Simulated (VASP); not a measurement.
# CdBr2 (rutile type (invented)) (P4_2/mnm) in VASP: settings compared

CdBr2 (rutile type (invented)) is run at these levels: PBEsol, RPBE; tasks: single point.

Program: VASP 6.6.1. These are calculated values, not measurements. Logs are shortened: lines on timing, memory, paths and dates and some standing lists are left out, and cuts for length are marked.

### Step 1. The cell of the first run

It takes space group P4_2/mnm (No. 136, tetragonal). Conventional cell: a = 6.625 Å, b = 6.625 Å, c = 4.067 Å, α = 90.00°, β = 90.00°, γ = 90.00°. Within 3.6 Å of Cd (site symmetry mmm) lie 6 Br at 2.73 to 2.87 Å. Within 3.6 Å of Br (site symmetry m2m) lie 3 Cd at 2.73 to 2.87 Å.

### Step 2. Single point, PBEsol (strain hydro of +0.005, then relaxed in part)

Contents of INCAR:

```
SYSTEM = CdBr2
PREC = Accurate
ENCUT = 520
EDIFF = 1E-7
ISMEAR = 0
SIGMA = 0.01
LREAL = .FALSE.
LASPH = .TRUE.
NELM = 80
ALGO = Normal
ISIF = 2
LWAVE = .FALSE.
LCHARG = .FALSE.
GGA = PS
NBANDS = 35
```

Contents of KPOINTS:

```
Automatic mesh
0
G
  4 4 6
  0 0 0
```

Contents of POSCAR:

```
CdBr2
1.0
    6.6250490611      0.0000000000      0.0000000000
    0.0000000000      6.6250490611      0.0000000000
    0.0000000000      0.0000000000      4.0665856311
Cd Br
2 4
Direct
    0.0000000000      0.0000000000      0.0000000000
    0.5000000000      0.5000000000      0.5000000000
    0.3060288551      0.3060288551      0.0000000000
    0.6939711449      0.6939711449      0.0000000000
    0.8060288551      0.1939711449      0.5000000000
    0.1939711449      0.8060288551      0.5000000000
```

Potentials or basis: VASP PAW PBE potentials, release 64 (Cd, Br).

On the command line:

```
cat potpaw_PBE.64/Cd/POTCAR potpaw_PBE.64/Br/POTCAR > POTCAR
mpirun -np 1 vasp_std > vasp.out
```

OUTCAR:

```text
SYSTEM = CdBr2
   PREC = Accurate
   ENCUT = 520
   EDIFF = 1E-7
   ISMEAR = 0
   LREAL = .FALSE.
   LASPH = .TRUE.
   NELM = 80
   ISIF = 2
   GGA = PS

 ion  position               nearest neighbor table
   1  0.000  0.000  0.000-   5 2.73   6 2.73   5 2.73   6 2.73   3 2.87   4 2.87
   2  0.500  0.500  0.500-   3 2.73   4 2.73   3 2.73   4 2.73   5 2.87   6 2.87
   3  0.306  0.306  0.000-   2 2.73   2 2.73   1 2.87
   4  0.694  0.694  0.000-   2 2.73   2 2.73   1 2.87
   5  0.806  0.194  0.500-   1 2.73   1 2.73   2 2.87
   6  0.194  0.806  0.500-   1 2.73   1 2.73   2 2.87

  LATTYP: Found a simple tetragonal cell.
 ALAT       =     6.6250490611
 C/A-ratio  =     0.6138197006

  Lattice vectors:

 A1 = (   6.6250490611,   0.0000000000,   0.0000000000)
 A2 = (   0.0000000000,   6.6250490611,   0.0000000000)
 A3 = (   0.0000000000,   0.0000000000,   4.0665856311)

Analysis of symmetry for initial positions (statically):
=====================================================================
 Subroutine PRICEL returns:
 Original cell was already a primitive cell.

 Routine SETGRP: Setting up the symmetry group for a
 simple tetragonal supercell.

 Subroutine GETGRP returns: Found 16 space group operations
 (whereof  8 operations were pure point group operations)
 out of a pool of 16 trial point group operations.

The static configuration has the point symmetry D_2h.
 The point group associated with its full space group is D_4h.

Analysis of symmetry for dynamics (positions and initial velocities):
=====================================================================
 Subroutine PRICEL returns:
 Original cell was already a primitive cell.

 Routine SETGRP: Setting up the symmetry group for a
 simple tetragonal supercell.

 Subroutine GETGRP returns: Found 16 space group operations
 (whereof  8 operations were pure point group operations)
 out of a pool of 16 trial point group operations.

The dynamic configuration has the point symmetry D_2h.
 The point group associated with its full space group is D_4h.

 Subroutine INISYM returns: Found 16 space group operations
 (whereof  8 operations are pure point group operations),
 and found     1 'primitive' translations

----------------------------------------------------------------------------------------

                                     Primitive cell

  volume of cell :     178.4876

  direct lattice vectors                    reciprocal lattice vectors
     6.625049061  0.000000000  0.000000000     0.150942278  0.000000000  0.000000000
     0.000000000  6.625049061  0.000000000     0.000000000  0.150942278  0.000000000
     0.000000000  0.000000000  4.066585631     0.000000000  0.000000000  0.245906539

  length of vectors
     6.625049061  6.625049061  4.066585631     0.150942278  0.150942278  0.245906539

  position of ions in fractional coordinates (direct lattice)
     0.000000000  0.000000000  0.000000000
     0.500000000  0.500000000  0.500000000
     0.306028855  0.306028855  0.000000000
     0.693971145  0.693971145  0.000000000
     0.806028855  0.193971145  0.500000000
     0.193971145  0.806028855  0.500000000

  ion indices of the primitive-cell ions
   primitive index   ion index
                 1           1
                 2           2
                 3           3
                 4           4
                 5           5
                 6           6

----------------------------------------------------------------------------------------

 KPOINTS: Automatic mesh

Automatic generation of k-mesh.
 Grid dimensions read from file:
 generate k-points for:    4    4    6

 Generating k-lattice:

  Cartesian coordinates                     Fractional coordinates (reciprocal lattice)
     0.037735570  0.000000000  0.000000000     0.250000000  0.000000000  0.000000000
     0.000000000  0.037735570  0.000000000     0.000000000  0.250000000  0.000000000
     0.000000000  0.000000000  0.040984423     0.000000000  0.000000000  0.166666667

  Length of vectors
     0.037735570  0.037735570  0.040984423

  Shift w.r.t. Gamma in fractional coordinates (k-lattice)
     0.000000000  0.000000000  0.000000000

 Subroutine IBZKPT returns following result:
 ===========================================

 Found     24 irreducible k-points:

 Following reciprocal coordinates:
            Coordinates               Weight
  0.000000  0.000000  0.000000      1.000000
  0.250000  0.000000  0.000000      4.000000
  0.500000  0.000000  0.000000      2.000000
  0.250000  0.250000  0.000000      4.000000
  0.500000  0.250000  0.000000      4.000000
  0.500000  0.500000  0.000000      1.000000
[... 16 lines left out ...]
  0.500000  0.250000  0.500000      4.000000
  0.500000  0.500000  0.500000      1.000000
   k-points           NKPTS =     24   k-points in BZ     NKDIM =     24   number of bands    NBANDS=     35
   number of dos      NEDOS =    301   number of ions     NIONS =      6
   total plane-waves  NPLWV =  75000
   dimension x,y,z NGX =    50 NGY =   50 NGZ =   30
   dimension x,y,z NGXF=   100 NGYF=  100 NGZF=   60
   ions per type =               2   4
   NGX,Y,Z   is equivalent  to a cutoff of  12.55, 12.55, 12.26 a.u.
   NGXF,Y,Z  is equivalent  to a cutoff of  25.09, 25.09, 24.53 a.u.
 SYSTEM =  CdBr2
   PREC   = accura    normal or accurate (medium, high low for compatibility)
   ISTART =      0    job   : 0-new  1-cont  2-samecut
   ICHARG =      2    charge: 1-file 2-atom 10-const
   ISPIN  =      1    spin polarized calculation?
   LNONCOLLINEAR =      F non collinear calculations
   LSORBIT =      F    spin-orbit coupling
   LASPH  =      T    aspherical Exc in radial PAW
   ENCUT  =  520.0 eV  38.22 Ry    6.18 a.u.  12.32 12.32  7.56*2*pi/ulx,y,z
   NELM   =     80;   NELMIN=  2; NELMDL= -5     # of ELM steps
   EDIFF  = 0.1E-06   stopping-criterion for ELM
   LREAL  =      F    real-space projection
   EDIFFG = 0.1E-05   stopping-criterion for IOM
   NSW    =      0    number of steps for IOM
   IBRION =     -1    ionic relax: 0-MD 1-quasi-New 2-CG
   NFREE  =      0    steps in history (QN), initial steepest desc. (CG)
   ISIF   =      2    stress and relaxation
   ISYM   =      2    0-nonsym 1-usesym 2-fastsym
   POTIM  = 0.5000    time-step for ionic-motion
   TEBEG  =    0.0;   TEEND  =   0.0 temperature during run
   PSTRESS=    0.0 pullay stress
   NELECT =      52.0000    total number of electrons
   NUPDOWN=      -1.0000    fix difference up-down
   EMIN   =  10.00;   EMAX   =-10.00  energy-range for DOS
   EFERMI =   0.00;   METHOD = LEGACY
   ISMEAR =     0;   SIGMA  =   0.01  broadening in eV -4-tet -1-fermi 0-gaus
   EFERMI_NEDOS =   21; number of points for ismear=-14 and -15
   IALGO  =     38    algorithm
   IMIX   =      4    mixing-type and parameters
     AMIX     =   0.40;   BMIX     =  1.00
     AMIX_MAG =   1.60;   BMIX_MAG =  1.00
  volume/ion in A,a.u.               =      29.75       200.75
  Fermi-wavevector in a.u.,A,eV,Ry     =   1.085275  2.050873 16.025247  1.177822
  Thomas-Fermi vector in A             =   2.221385
   LORBIT       =      0    0 simple, 1 ext, 2 COOP (PROOUT), +10 PAW based schemes
   GGA     = PS    functional components
   LHFCALC =     F    Hartree Fock is set to
   AEXX    =    0.0000 exact exchange contribution
   IVDW    =     0    specifies the selected vdW correction
   LEPSILON=     F    determine dielectric tensor
   LRPA    =     F    only Hartree local field effects (RPA)
 non-spin polarized calculation
 Gauss-broadening in eV      SIGMA  =   0.01
  energy-cutoff  :      520.00
  volume of cell :      178.49
 maximum number of plane-waves:      4863
 NGX is ok and might be reduce to    50
   NGX = 25   NGY = 25   NGZ = 15

 number of electron      52.0000004 magnetization

 Free energy of the ion-electron system (eV)
  ---------------------------------------------------
  ext. energy  EPLUGINS =         0.00000000
  ---------------------------------------------------
  free energy    TOTEN  =       -14.54714957 eV

  energy without entropy =      -14.54714957  energy(sigma->0) =      -14.54714957

 E-fermi :  -0.2495     XC(G=0):  -8.7518

 val. band max:       -0.3394858727   @ k =   0.0000   0.0000   0.0000
 cond. band min:       1.1265413368   @ k =   0.0000   0.0000   0.0000
 fundamental gap:      1.4660272095
 Fermi energy:        -0.2495178755

 k-point     1 :       0.0000    0.0000    0.0000
  band No.  band energies     occupation
      1     -14.3260      2.00000
      2     -13.7932      2.00000
      3     -13.7337      2.00000
      4     -13.7337      2.00000
      5      -7.7502      2.00000
      6      -7.6295      2.00000
[... 27 lines left out ...]
     34       7.9615      0.00000
     35       9.1381      0.00000

 k-point     2 :       0.2500    0.0000    0.0000
  band No.  band energies     occupation
      1     -14.2623      2.00000
      2     -13.9063      2.00000
      3     -13.7250      2.00000
      4     -13.7050      2.00000
      5      -7.6777      2.00000
      6      -7.6281      2.00000
[... 27 lines left out ...]
     34       7.4280      0.00000
     35       8.9244      0.00000

 k-point     3 :       0.5000    0.0000    0.0000
  band No.  band energies     occupation
      1     -14.0977      2.00000
      2     -14.0977      2.00000
      3     -13.7076      2.00000
      4     -13.7076      2.00000
      5      -7.6265      2.00000
      6      -7.6265      2.00000
[... 27 lines left out ...]
     34       7.7562      0.00000
     35       8.4301      0.00000

 k-point     4 :       0.2500    0.2500    0.0000
  band No.  band energies     occupation
      1     -14.2092      2.00000
      2     -13.9486      2.00000
      3     -13.7443      2.00000
      4     -13.7046      2.00000
      5      -7.6601      2.00000
      6      -7.6301      2.00000
[... 27 lines left out ...]
     34       7.4423      0.00000
     35       8.6441      0.00000

 k-point     5 :       0.5000    0.2500    0.0000
  band No.  band energies     occupation
      1     -14.0776      2.00000
      2     -14.0776      2.00000
      3     -13.7297      2.00000
      4     -13.7297      2.00000
      5      -7.6286      2.00000
      6      -7.6286      2.00000
[... 638 lines left out ...]
 k-point    22 :       0.2500    0.2500    0.5000
  band No.  band energies     occupation
      1     -13.8372      2.00000
      2     -13.8116      2.00000
      3     -13.7624      2.00000
      4     -13.7357      2.00000
      5      -7.6202      2.00000
      6      -7.5156      2.00000
[... 27 lines left out ...]
     34       8.1265      0.00000
     35       8.6275      0.00000

 k-point    23 :       0.5000    0.2500    0.5000
  band No.  band energies     occupation
      1     -13.8201      2.00000
      2     -13.8201      2.00000
      3     -13.7525      2.00000
      4     -13.7525      2.00000
      5      -7.5708      2.00000
      6      -7.5708      2.00000
[... 27 lines left out ...]
     34       7.8612      0.00000
     35       8.9597      0.00000

 k-point    24 :       0.5000    0.5000    0.5000
  band No.  band energies     occupation
      1     -13.8276      2.00000
      2     -13.8276      2.00000
      3     -13.7437      2.00000
      4     -13.7437      2.00000
      5      -7.4913      2.00000
      6      -7.4913      2.00000
[... 27 lines left out ...]
     34       8.5965      0.00000
     35       8.9821      0.00000

------------------------ aborting loop because EDIFF is reached ----------------------------------------

  FORCE on cell =-STRESS in cart. coord.  units (eV):
  Direction    XX          YY          ZZ          XY          YZ          ZX
  --------------------------------------------------------------------------------------
  -------------------------------------------------------------------------------------
  Total       -0.2639652     -0.2639652     -0.3639295     -0.0000000      0.0000000      0.0000000
  in kB       -2.3694586     -2.3694586     -3.2667788     -0.0000000      0.0000000      0.0000000
  external PRESSURE =      -2.6685653 kB  Pullay stress =       0.0000000 kB

 VOLUME and BASIS-vectors are now :
 -----------------------------------------------------------------------------
  energy-cutoff  :      520.00
  volume of cell :      178.49
      direct lattice vectors                 reciprocal lattice vectors
     6.625049061  0.000000000  0.000000000     0.150942278  0.000000000  0.000000000
     0.000000000  6.625049061  0.000000000     0.000000000  0.150942278  0.000000000
     0.000000000  0.000000000  4.066585631     0.000000000  0.000000000  0.245906539

 POSITION                                       TOTAL-FORCE (eV/Angst)
 -----------------------------------------------------------------------------------
      0.00000      0.00000      0.00000         0.000000      0.000000      0.000000
      3.31252      3.31252      2.03329         0.000000      0.000000      0.000000
      2.02746      2.02746      0.00000        -0.014952     -0.014952     -0.000000
      4.59759      4.59759      0.00000         0.014952      0.014952      0.000000
      5.33998      1.28507      2.03329        -0.014952      0.014952      0.000000
      1.28507      5.33998      2.03329         0.014952     -0.014952     -0.000000
 -----------------------------------------------------------------------------------
    total drift:                                0.000000     -0.000000      0.000000

  FREE ENERGIE OF THE ION-ELECTRON SYSTEM (eV)
  ---------------------------------------------------
  free  energy   TOTEN  =       -14.5471495710 eV

  energy  without entropy=      -14.5471495710  energy(sigma->0) =      -14.54714957
```

It took 86 s on 1 thread of Intel Xeon 6975P-C (Granite Rapids), shared host; peak memory 0.33 GiB.

Results:

```
Free energy            : -14.5471 eV
Pressure               : -0.3 GPa
Largest force          : 0.021 eV/Å
Band gap on the k mesh : 1.47 eV, direct
```

Forces on the atoms (eV/Å):
```
Cd   0.000  0.000  0.000
Cd   0.000  0.000  0.000
Br  -0.015 -0.015  0.000
Br   0.015  0.015  0.000
Br  -0.015  0.015  0.000
Br   0.015 -0.015  0.000
```

Stress tensor (GPa, compression positive):
```
-0.24  0.00  0.00
 0.00 -0.24  0.00
 0.00  0.00 -0.33
```

Caveat: the cell differs from its parent crystal (strain hydro of +0.005, then relaxed in part); the PAW data sets were made with another functional, which shifts forces and pressure a little.

(Part 1 of 2 ends here.)
